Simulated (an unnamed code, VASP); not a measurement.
# WSeS (2H-WSSe bilayer, 3R (AB)) in two plane-wave programs

Aim: how closely do two programs agree when they are given the same cell, functional and k mesh? Of the first pair: The structure shown is the start of the unnamed-code relaxation below; VASP solves that cell, so the two are compared at the walk's first step.

Main program and level: unnamed code; plane waves, with VASP 6.6.1 beside it; PBE with D4.

### Step 1. The starting structure

The cell holds 6 atoms: 2 Se, 2 W and 2 S. Its edges and angles: a = 3.250 Å, b = 3.250 Å, c = 51.560 Å, α = 90.0°, β = 90.0°, γ = 120.0°. Vacuum lies along c.

### Step 2. The unnamed code: relaxation, PBE with D4

The unnamed code runs on its PAW soft_1 files.

The two programs are compared at the cell with which this relaxation starts, whose forces are those of its first step.

Input file input.yaml:

```yaml
crystal:
  lattice:
    - [3.25, 0.0, 0.0]
    - [-1.625, 2.8145825623, 0.0]
    - [0.0, 0.0, 51.5596256159]
  atoms:
    - { symbol: Se, position: [0.3333333333, 0.6666666667, 0.400507175] }
    - { symbol: W, position: [0.0, 0.0, 0.4375656275] }
    - { symbol: S, position: [0.3333333333, 0.6666666667, 0.4704225936] }
    - { symbol: Se, position: [0.6666666667, 0.3333333333, 0.5295774064] }
    - { symbol: W, position: [0.3333333333, 0.6666666667, 0.5666358588] }
    - { symbol: S, position: [0.6666666667, 0.3333333333, 0.599492825] }
  periodic: [true, true, false]
kpoints:
  mp_grid: { grid: [12, 12, 1] }
hamiltonian:
  xc: pbe
  dispersion: d4
  pseudopotentials: { kind: paw, paw: { folder: soft_1 } }
scf:
  occupations: { method: fermi_dirac, width: 0.05 }
  convergence: { dr2_threshold: 1.0e-09 }
relax:
  f_tol: 0.004
  max_steps: 90
  cell: {}
output:
  write_potential: true
  write_density: true
  volumetric_format: npy
```

Started as:

```console
> dft run input.yaml --threads 4 --pin off --max-ram 6144MiB --backend cpu --events-out ev --progress --plain --runs-dir out
```

Numbers of over 12 decimals in the logs are rounded to 6 here.

Output:

```text
Warning: relax.cell: scf.convergence.dr2_threshold = 1e-9 eV is looser than the 1.46180155347e-10 eV advised for a relaxation that steers and ends on the stress (1e-10 eV for each atom of the cell: 6, times the square of relax.cell.stress_2d_tol = 0.05 N/m over 20.3 Å (the atoms' height at the walk's start and 5 Å past either face), 2.468e-2 GPa, over a crystal's default 0.05). What an SCF threshold leaves in a stress goes as its square root, and in the free energy as the threshold itself, and one threshold admits the most on a small cell: [figures from the program's tests cut] Set scf.convergence.dr2_threshold to 1.46180155347e-10 eV or tighter. [rest of the remark cut]
Engine: dft, aarch64-unknown-linux-gnu
Pseudopotentials: kind: paw
Pseudopotential: Se, paw, valence charge 16, recommended cutoff 420 eV (normal), soft_1/Se.paw
Pseudopotential: W, paw, valence charge 14, recommended cutoff 420 eV (normal), soft_1/W.paw
Pseudopotential: S, paw, valence charge 6, recommended cutoff 420 eV (normal), soft_1/S.paw
Functional definition: PBE
  parameter kappa = 0.804
  parameter beta = 0.066725
  exchange = pbe_x(kappa = kappa, mu = beta*pi^2/3)
  correlation = pbe_c(beta = beta)
Crystal: 6 atoms, lattice volume = 471.636 Å³
Basis set: ecut = 420 eV, 9425 PW (Γ), exchange–correlation on 48×48×720 points (8 copies of the dense FFT grid, shifted against one another)
Bands: 44, of which v1, the nominal top of the filled ones, is band 36 counted from 1 (35 counted from 0)
Symmetry: 6 space group operations
Space group: P3m1 (ITA 156), of the structure as read, at distance tolerance 7.8e-5 Å
k-points: 19 of 144 (time reversal used)
Non-local potential: Se, projectors of the file, l = 0: 2, l = 1: 2, l = 2: 3, l = 3: 1
Non-local potential: W, projectors of the file, l = 0: 3, l = 1: 2, l = 2: 2, l = 3: 1
Non-local potential: S, projectors of the file, l = 0: 2, l = 1: 2, l = 2: 1
PAW form: soft (Blöchl's): semilocal exchange-correlation on the pseudo side does not see the compensation charge
PAW one-centre angular grid: Se, 590 points (default); XC on 64 Gauss nodes
PAW one-centre angular grid: W, 590 points (default); XC on 64 Gauss nodes
PAW one-centre angular grid: S, 110 points (default); XC on 64 Gauss nodes
Initial density: superposition of atomic densities (neutral atoms: chi_scale 0, normalization atom)
Initial wavefunctions: pseudopotential atomic-orbital guess
Functional: x = pbe(κ = 0.804, μ = 0.219515), c = pbe(β = 0.066725)
SCF iter   1: F=—  HF=-33520.345810 eV  |F-HF|=—  |Δ(HF+E_count)|=         —  Δρ=2.02e-2  dr2=3.30e0  ethr=3.10e-3  ⟨swp⟩=17.6  Hψ=5676  notcnv=0
preconditioner: auto → Resta (q_TF=auto, 1.995 Å⁻¹)  ε∞=2.6  [insulator: Δε(μ)=1.140 eV  Ē_g=8.072 eV  σ=0.050 eV  W_gap=1.00  n_scr=32 (ndim 8)  ℏωp=10.3 eV  f_vac=0.727  D(μ)=0.00/eV (n_scr^D=0)  ε∞_Penn≈2.6  vacuum switching on, ρ_ref=4.7e-3 e/Å³]
SCF iter   2: F=—  HF=-33520.034471 eV  |F-HF|=—  |Δ(HF+E_count)|=   3.11e-1  Δρ=1.30e-2  dr2=3.00e1  ethr=3.10e-3  ⟨swp⟩=4.1  Hψ=1670  notcnv=0  defer=39  recentre
preconditioner: auto → LDOS  [metal: Δε(μ)=0.044 eV  Ē_g=7.709 eV  σ=0.050 eV  W_gap=0.22  n_scr=32 (ndim 8)  ℏωp=10.3 eV  f_vac=0.727  D(μ)=5.75/eV (n_scr^D=24)  β→1.0]
SCF iter   3: F=—  HF=-33519.810313 eV  |F-HF|=—  |Δ(HF+E_count)|=   2.24e-1  Δρ=1.24e-2  dr2=1.12e0  ethr=3.10e-3  ⟨swp⟩=3.9  Hψ=1429  notcnv=0  defer=28
SCF iter   4: F=—  HF=-33519.701219 eV  |F-HF|=—  |Δ(HF+E_count)|=   1.09e-1  Δρ=5.05e-3  dr2=1.49e0  ethr=1.55e-3  ⟨swp⟩=4.1  Hψ=1659  notcnv=0  defer=40
SCF iter   5: F=—  HF=-33519.635534 eV  |F-HF|=—  |Δ(HF+E_count)|=   6.57e-2  Δρ=3.77e-3  dr2=6.49e-1  ethr=1.55e-3  ⟨swp⟩=4.5  Hψ=1725  notcnv=0  defer=41
SCF iter   6: F=—  HF=-33519.595290 eV  |F-HF|=—  |Δ(HF+E_count)|=   4.02e-2  Δρ=2.25e-3  dr2=8.95e-2  ethr=9.01e-4  ⟨swp⟩=3.0  Hψ=1366  notcnv=0  defer=27
SCF iter   7: F=—  HF=-33519.585817 eV  |F-HF|=—  |Δ(HF+E_count)|=   9.47e-3  Δρ=6.31e-4  dr2=6.15e-3  ethr=1.24e-4  ⟨swp⟩=2.9  Hψ=1381  notcnv=0  defer=27
SCF iter   8: F=—  HF=-33519.586148 eV  |F-HF|=—  |Δ(HF+E_count)|=   3.31e-4  Δρ=2.76e-4  dr2=4.49e-3  ethr=8.55e-6  ⟨swp⟩=3.1  Hψ=1376  notcnv=0  defer=27
SCF iter   9: F=—  HF=-33519.586052 eV  |F-HF|=—  |Δ(HF+E_count)|=   9.57e-5  Δρ=1.41e-4  dr2=2.26e-3  ethr=6.24e-6  ⟨swp⟩=1.3  Hψ=873  notcnv=0  defer=27
[...]
relax step   5: F+E_penalty+E_count = -33520.66810999 eV  Δ(F+E_penalty+E_count) = -2.122e-3 eV  max|allowed force component| = 7.180e-3 eV/Å  Δτ_max = 0.0425 Å  P = -0.057 N/m  Ω = 462.899 Å³  energy of the carried Pulay correction = +4.559e-4 eV  fix = [c, alpha, beta]  reactions: c -0.000 N/m  (12 SCF iters, accepted)
[...]
relax step   6: F+E_penalty+E_count = -33520.66814718 eV  Δ(F+E_penalty+E_count) = -3.719e-5 eV  max|allowed force component| = 3.913e-3 eV/Å  Δτ_max = 0.0030 Å  P = +0.018 N/m  Ω = 462.588 Å³  energy of the carried Pulay correction = +4.723e-4 eV  fix = [c, alpha, beta]  reactions: c +0.000 N/m  (9 SCF iters, accepted)
[...]
relax step   7: F+E_penalty+E_count = -33520.66758632 eV  Δ(F+E_penalty+E_count) = +5.609e-4 eV  max|allowed force component| = 3.775e-3 eV/Å  Δτ_max = 0.0000 Å  P = +0.027 N/m  Ω = 462.588 Å³  fix = [c, alpha, beta]  reactions: c +0.000 N/m  stress off target by 2.67e-2 N/m on what of the cell is left free  SCF on the basis re-selected at this cell (its energy is not comparable with the rows above)  (6 SCF iters)
basis re-selected at this cell: Δ(F+E_penalty+E_count) = +5.609e-4 eV, ΔP = +0.008 N/m vs the last step (what re-selecting the basis moved, of the pressure what is left beyond the Pulay correction that the steps carried, after the strain that the cell walked since its last selection, with what the two solves' SCF thresholds leave and, on support functions, any second-order correction that the steps lacked; it is no m [...]
SCF converged after 6 iterations
Free energy (F): -33520.667586 eV
Harris-Foulkes:  -33520.667586 eV  (|F-HF|=2.33e-10)
Internal energy: -33520.667585 eV  (E = F + TS)
E sigma→0 (E₀):  -33520.667586 eV
Entropy (-TS):   -0.000001 eV (-0.000 meV/atom)
Fermi energy:    -4.484487 eV
--- Per-component energies (eV) ---
  E_band       = -2284.931691
  E_kinetic    = 1279.510992
  E_local      = -479004.706633  (includes V_loc(G=0)·N_el)
  E_nonlocal   = -690.190910
  E_hartree    = 238830.180216
  E_xc         = -885.026099
  E_vxc        = -811.217080  (∫ρ·V_xc dr)
  E_paw        = -22632.061755  (= ΣΔE_a)
  E_vpaw       = -718.691563  (= ΣTr[D̂ρ^β])
  E_aug_tail   = -0.000428  (compensation charges beyond the density's cutoff)
  E_ewald      = 229584.135043
  E_disp       = -2.508011  (pairwise vdW)
  E_smearing   = -0.000001  (= −TS)
  E_closure    = 0.000000  (closes the sum)
  Σ components = -33520.667586   (vs F -33520.667586, Δ=0.00e0)
--- Forces (eV/Å), atoms counted from 1 ---
  atom   1  Se    -0.00000000     0.00000000     0.00195663
  atom   2  W     -0.00000000    -0.00000000    -0.00208473
  atom   3  S      0.00000000    -0.00000000    -0.00088800
  atom   4  Se    -0.00000000     0.00000000     0.00377510
  atom   5  W      0.00000000    -0.00000000    -0.00239815
  atom   6  S      0.00000000     0.00000000    -0.00035754
  max |Σ_I F_I| component: 3.31e-6 eV/Å
--- 2D stress c σ (N/m, compression-positive) ---
        0.026674       0.000000       0.000000
        0.000000       0.026674       0.000000
        0.000000       0.000000       0.000000
  P = ½ c Tr σ = 0.0267 N/m
--- Band table (eV; the first three rows and the last of 19) ---
  k-point 0: bands = [... 32 lower, -6.3297, -6.3297, -5.6560, -4.9783, -2.7365, -2.7365, -2.4637, -2.4637, ... 4 higher]
  k-point 1: bands = [... 32 lower, -6.4851, -6.4066, -5.6509, -5.1141, -2.8958, -2.7853, -2.6900, -2.4459, ... 4 higher]
  k-point 2: bands = [... 32 lower, -6.7544, -6.5762, -5.9076, -5.4839, -3.4729, -2.9527, -2.9293, -2.5367, ... 4 higher]
  k-point 18: bands = [... 32 lower, -7.9514, -7.5325, -5.6786, -5.1183, -3.8671, -3.2879, -2.6734, -2.1215, ... 4 higher]
  the weakly bound empty levels are not read free of the cell's end (no_gap_told)
--- Relaxed structure (6 steps of the walk, 6 accepted, 1 SCFs on fresh bases) ---
  F+E_penalty+E_count = -33520.66758632 eV   max|allowed force component| = 3.775e-3 eV/Å   (the final SCF, on the basis selected at the relaxed cell)
  cell:  # Å, volume = 462.5877 Å³
    - [3.218673, 0.0, 0]
    - [-1.609336, 2.787453, 0]
    - [0, 0, 51.5596256159]
  atoms:
    - { symbol: Se, position: [0.333333, 0.666667, 0.408211] }
    - { symbol: W, position: [-1.8503717076816675e-17, -3.3923481307901133e-17, 0.441548] }
    - { symbol: S, position: [0.333333, 0.666667, 0.471407] }
    - { symbol: Se, position: [0.666667, 0.333333, 0.528837] }
    - { symbol: W, position: [0.333333, 0.666667, 0.562141] }
    - { symbol: S, position: [0.666667, 0.333333, 0.592058] }
```

The job ended after 74 s (4 threads of Arm Neoverse V2, shared host; peak memory 0.97 GiB).

### Step 3. VASP: single point, PBE with D4, start cell, pair 1

The same cell, functional, mesh and smearing now go to VASP, with its own data sets.

Lines of VASP's logs that name or quote its potential files are left out.

Input file INCAR:

```
SYSTEM = WSeS
PREC = Accurate
ENCUT = 520
EDIFF = 1E-06
NELM = 120
ISMEAR = -1
SIGMA = 0.05
LREAL = .FALSE.
ALGO = Normal
GGA = PE
IVDW = 13
NBANDS = 24
LASPH = .TRUE.
LORBIT = 11
LWAVE = .FALSE.
LCHARG = .FALSE.
ISIF = 2
LDIPOL = .TRUE.
IDIPOL = 3
DIPOL = 0.5 0.5 0.501
LVHAR = .TRUE.
GGA_COMPAT = .FALSE.
EFERMI = MIDGAP
NELMDL = -8
KPAR = 2
```

Input file POSCAR:

```
WSeS
1.0
    3.2500000000      0.0000000000      0.0000000000
   -1.6250000000      2.8145830000      0.0000000000
    0.0000000000      0.0000000000     51.5596260000
Se W S
2 2 2
Direct
    0.3333332149      0.6666664298      0.4005071720
    0.6666666075      0.3333332149      0.5295774062
    0.0000000000      0.0000000000      0.4375656255
    0.3333332149      0.6666664298      0.5666358596
    0.3333332149      0.6666664298      0.4704225938
    0.6666666075      0.3333332149      0.5994928280
```

Input file KPOINTS:

```
Automatic mesh
0
Gamma
12 12 1
0 0 0
```

The projector-augmented-wave data sets are Se, W and S (PBE family, release 64).

Started as:

```console
> mpirun -np 2 vasp_std
```

Output:

```text
[banner, memory and clock lines left out]
running    2 mpi-ranks, on    1 nodes
 distrk:  each k-point on    1 cores,    2 groups
 distr:  one band on    1 cores,    1 groups

 POSCAR found type information on POSCAR SeW S
 POSCAR found :  3 types and       6 ions
 LDA part: xc-table for (Slater+PW92), standard interpolation
|                                                                             |
|           W    W    AA    RRRRR   N    N  II  N    N   GGGG   !!!           |
|           W    W   A  A   R    R  NN   N  II  NN   N  G    G  !!!           |
|           W    W  A    A  R    R  N N  N  II  N N  N  G       !!!           |
|           W WW W  AAAAAA  RRRRR   N  N N  II  N  N N  G  GGG   !            |
|           WW  WW  A    A  R   R   N   NN  II  N   NN  G    G                |
|           W    W  A    A  R    R  N    N  II  N    N   GGGG   !!!           |
|                                                                             |
|     One of the lattice vectors is very long (>50 A), but AMIN is rather     |
|     large. This can spoil convergence since charge sloshing might occur     |
|     along the long lattice vector. If problems with convergence are         |
|     observed, try to decrease AMIN to a smaller value (e.g. 0.01).          |
|     Note: This warning only applies if the self-consistency cycle is        |
|     used.                                                                   |
|                                                                             |

 POSCAR, INCAR and KPOINTS ok, starting setup
 FFT: planning ... GRIDC
 FFT: planning ... GRID_SOFT
 FFT: planning ... GRID
 WAVECAR not read
 entering main loop
       N       E                     dE             d eps       ncg     rms          rms(c)
DAV:   1     0.283864293376E+03    0.28386E+03   -0.11541E+04   936   0.107E+03
DAV:   2    -0.239360641087E+01   -0.28626E+03   -0.27547E+03  1472   0.195E+02
DAV:   3    -0.460290060270E+02   -0.43635E+02   -0.43400E+02  1168   0.921E+01
DAV:   4    -0.472965983343E+02   -0.12676E+01   -0.12590E+01  1256   0.195E+01
DAV:   5    -0.473380856330E+02   -0.41487E-01   -0.41435E-01  1328   0.321E+00
DAV:   6    -0.473392770817E+02   -0.11914E-02   -0.11908E-02  1328   0.564E-01
DAV:   7    -0.473393251881E+02   -0.48106E-04   -0.48098E-04  1408   0.949E-02
DAV:   8    -0.473393267904E+02   -0.16023E-05   -0.16013E-05  1192   0.135E-02    0.275E+01
DAV:   9    -0.451138543866E+02    0.22255E+01   -0.16531E+01  1296   0.193E+01    0.117E+01
DAV:  10    -0.448805059028E+02    0.23335E+00   -0.11849E+01  1288   0.170E+01    0.845E+00
DAV:  11    -0.443029785426E+02    0.57753E+00   -0.23484E+00  1296   0.853E+00    0.118E+00
DAV:  12    -0.442935412453E+02    0.94373E-02   -0.25265E-01  1288   0.369E+00    0.597E-01
DAV:  13    -0.442945693793E+02   -0.10281E-02   -0.56243E-02  1184   0.159E+00    0.358E-01
DAV:  14    -0.442930753162E+02    0.14941E-02   -0.12484E-02  1256   0.602E-01    0.224E-01
[...]
DAV:  22    -0.442927018822E+02   -0.12735E-03   -0.98865E-06  1120   0.118E-02    0.338E-03
DAV:  23    -0.442927390267E+02   -0.37145E-04   -0.24114E-06  1000   0.587E-03    0.276E-03
DAV:  24    -0.442927578362E+02   -0.18809E-04   -0.38641E-07   776   0.299E-03    0.150E-03
DAV:  25    -0.442927876566E+02   -0.29820E-04   -0.86455E-07   840   0.279E-03    0.886E-04
DAV:  26    -0.442927982168E+02   -0.10560E-04   -0.16676E-07   712   0.154E-03    0.656E-04
DAV:  27    -0.442928064335E+02   -0.82167E-05   -0.19570E-07   744   0.126E-03    0.563E-04
DAV:  28    -0.442928101232E+02   -0.36897E-05   -0.83303E-08   648   0.946E-04    0.492E-04
DAV:  29    -0.442928110199E+02   -0.89669E-06   -0.18263E-08   576   0.480E-04
   1 F= -.46621042E+02 E0= -.46620994E+02  d E =-.958722E-04
```

From OUTCAR (step 3):

```text
ion  position               nearest neighbor table
   1  0.333  0.667  0.401-   3 2.68   3 2.68   3 2.68
   2  0.667  0.333  0.530-   4 2.68   4 2.68   4 2.68
   3  0.000  0.000  0.438-   5 2.53   5 2.53   5 2.53   1 2.68   1 2.68   1 2.68
   4  0.333  0.667  0.567-   6 2.53   6 2.53   6 2.53   2 2.68   2 2.68   2 2.68
   5  0.333  0.667  0.470-   3 2.53   3 2.53   3 2.53
   6  0.667  0.333  0.599-   4 2.53   4 2.53   4 2.53

  LATTYP: Found a hexagonal cell.
 ALAT       =     3.2500000000
 C/A-ratio  =    15.8645003077

 Subroutine GETGRP returns: Found  6 space group operations
 (whereof  6 operations were pure point group operations)

The static configuration has the point symmetry C_3v.

 Found     19 irreducible k-points:

   k-points           NKPTS =     19   k-points in BZ     NKDIM =     19   number of bands    NBANDS=     24

   dimension x,y,z NGX =    24 NGY =   24 NGZ =  384
   dimension x,y,z NGXF=    48 NGYF=   48 NGZF=  768

   ENCUT  =  520.0 eV  38.22 Ry    6.18 a.u.   6.04  6.04 95.87*2*pi/ulx,y,z

   NELECT =      36.0000    total number of electrons

 k-points in reciprocal lattice and weights: Automatic mesh
   0.00000000  0.00000000  0.00000000       0.007
   0.08333333  0.00000000  0.00000000       0.042
   0.16666667 -0.00000000  0.00000000       0.042
   0.25000000 -0.00000000  0.00000000       0.042
   0.33333333  0.00000000  0.00000000       0.042
   0.41666667  0.00000000  0.00000000       0.042
   0.50000000 -0.00000000  0.00000000       0.021
   0.08333333  0.08333333  0.00000000       0.042
   0.16666667  0.08333333  0.00000000       0.083
[...]
0.33333333  0.25000000  0.00000000       0.083
   0.33333333  0.33333333  0.00000000       0.014

 dipolmoment           0.000000      0.000000      0.067938 electrons x Angstroem

 average (electrostatic) potential at core
       1 -61.2255       2 -60.6490       3 -49.0357       4 -48.4422       5 -94.4602
       6 -93.8386

 E-fermi :  -2.1180

 k-point     1 :       0.0000    0.0000    0.0000
  band No.  band energies     occupation
    ...
     14      -3.6049      2.00000
     15      -3.4351      2.00000
     16      -3.0109      2.00000
     17      -3.0109      2.00000
     18      -2.8508      2.00000
     19      -0.4357      0.00000
     20      -0.4357      0.00000
     21      -0.1704      0.00000
     22      -0.1704      0.00000
     23       0.1908      0.00000
    ...

 k-point     2 :       0.0833    0.0000    0.0000
  band No.  band energies     occupation
    ...
     14      -3.7360      2.00000
     15      -3.4948      2.00000
     16      -3.1439      2.00000
     17      -3.1410      2.00000
     18      -2.8900      2.00000
     19      -0.7427      0.00000
     20      -0.4972      0.00000
     21      -0.4127      0.00000
     22      -0.1288      0.00000
     23      -0.0787      0.00000
    ...

 k-point     3 :       0.1667   -0.0000    0.0000
  band No.  band energies     occupation
    ...
     14      -3.9332      2.00000
     15      -3.8366      2.00000
     16      -3.5070      2.00000
     17      -3.3474      2.00000
     18      -3.0492      2.00000
     19      -1.3623      0.00000
     20      -0.7486      0.00000
     21      -0.6935      0.00000
     22      -0.3789      0.00000
     23      -0.0923      0.00000
    ...

  DFT-D4 for vdW energy calculation

  Edisp (eV):   -2.32823

  Total      -8.21430    -8.21430   -19.75579     0.00000    -0.00000     0.00000
  in kB     -27.90448   -27.90449   -67.11164     0.00000    -0.00000     0.00000
  external pressure =      -40.97 kB  Pullay stress =        0.00 kB

  energy-cutoff  :      520.00
  volume of cell :      471.64
      direct lattice vectors                 reciprocal lattice vectors
     3.250000000  0.000000000  0.000000000     0.307692308  0.177646209  0.000000000
    -1.625000000  2.814583000  0.000000000     0.000000000  0.355292418  0.000000000
     0.000000000  0.000000000 51.559626000     0.000000000  0.000000000  0.019395020

 POSITION                                       TOTAL-FORCE (eV/Angst)
 -----------------------------------------------------------------------------------
      0.00000      1.87639     20.65000         0.000000     -0.000000      2.773936
      1.62500      0.93819     27.30481         0.000000      0.000000      2.721821
      0.00000      0.00000     22.56072        -0.000000      0.000000     -0.126052
      0.00000      1.87639     29.21553         0.000000      0.000000     -0.146614
      0.00000      1.87639     24.25481        -0.000000      0.000000     -2.595881
      1.62500      0.93819     30.90963        -0.000000      0.000000     -2.627209
 -----------------------------------------------------------------------------------
    total drift:                               -0.000000      0.000912      0.000077

  FREE ENERGIE OF THE ION-ELECTRON SYSTEM (eV)
  ---------------------------------------------------
  free  energy   TOTEN  =       -46.6210417025 eV

  energy  without entropy=      -46.6209458304  energy(sigma->0) =      -46.62099377

 vacuum level on the upper side and lower side of the slab         3.244         1.900

 total charge
# of ion       s       p       d       tot
------------------------------------------
    1        1.482   2.263   0.049   3.793
    2        1.485   2.258   0.050   3.793
    3        0.493   0.540   3.945   4.979
    4        0.494   0.541   3.944   4.979
    5        1.364   2.281   0.000   3.645
    6        1.362   2.282   0.000   3.644
--------------------------------------------------
tot          6.680  10.166   7.989  24.834

[... 3 further parts left out ...]
```

(Part 1 of 2 ends here.)

[Lines on the potential files, build, host, timing and source positions are cut from VASP's logs without a mark.]

[Logs are printed without paths, hosts, clocks, repeated set-up lines and the standing remarks that a program may print on its own settings, such as how far it seeks lower states.]

[Hosts, paths, dates, database ids (printed as entryN), source tags and the programs' standing remarks are cut or masked in the printed files.]

[VASP runs that did not converge can be left out without a line of their own.]
